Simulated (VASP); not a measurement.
Computed with PBE GGA, VASP's PBE PAW potentials (set 64) (plane waves; VASP).

VASP ran on this input.

POSCAR:
```
SrTe
1.0
  0.0000000000   3.3300000000   3.3300000000
  3.3300000000   0.0000000000   3.3300000000
  3.3300000000   3.3300000000   0.0000000000
Sr Te
1 1
direct
  0.0000000000   0.0000000000   0.0000000000
  0.5000000000   0.5000000000   0.5000000000
```

### INCAR
```
! general
SYSTEM =SrTe
PREC   =Accurate
ENCUT  =480   ! plane-wave cut-off (eV)
LREAL  =.FALSE.
LASPH  =.TRUE.

! electronic loop
EDIFF  =1E-6
NELM   =100
ALGO   =Normal   ! blocked Davidson
LMAXMIX=4   ! l cut-off of mixed one-centre charges

! smearing
ISMEAR =0   ! Gaussian
SIGMA  =0.05   ! width (eV)

! functional
GGA    =PE   ! PBE

! ions
IBRION =2   ! conjugate gradients
NSW    =60   ! most ionic steps
ISIF   =3   ! ions, shape and volume
EDIFFG =-0.01

! output
LWAVE  =.FALSE.
LCHARG =.FALSE.
```

KPOINTS:
```
Automatic mesh
0
Gamma
6 6 6
0 0 0
```

POTCAR, in this order: Sr_sv Te (PBE.64 set). Program: vasp_std.

Energy and stress use the plane-wave basis of the starting cell. Unless said otherwise, spin-orbit coupling is left out, though it shifts the bands of the heavy elements here.

**Question.** What does the run give for the energy per atom (σ→0), volume per atom, band gap (on the k-mesh)?

**Answer.** 
```json
{
 "energy per atom (σ→0)": "-4.134 eV/atom",
 "band gap (on the k-mesh)": "1.77 eV",
 "volume_per_atom": "38.00 Å³/atom"
}
```

OSZICAR:
```
...
       N       E                     dE             d eps       ncg     rms          rms(c)
DAV:   1    -0.826884576069E+01   -0.14092E-02   -0.31481E-02   448   0.133E+00    0.258E-01
DAV:   2    -0.826792199159E+01    0.92377E-03   -0.26022E-03   504   0.412E-01    0.134E-01
DAV:   3    -0.826754788858E+01    0.37410E-03   -0.79108E-04   656   0.185E-01    0.949E-02
DAV:   4    -0.826755351380E+01   -0.56252E-05   -0.72492E-05   716   0.522E-02    0.518E-02
DAV:   5    -0.826756926978E+01   -0.15756E-04   -0.65545E-05   644   0.430E-02    0.697E-03
DAV:   6    -0.826756900647E+01    0.26331E-06   -0.11233E-06   356   0.806E-03
   3 F= -.82675690E+01 E0= -.82675690E+01  d E =-.650898E-02
```

The compound is SrTe in the rock salt structure. This run relaxes it. Symmetry was kept, so distortions that lower it aren't found.
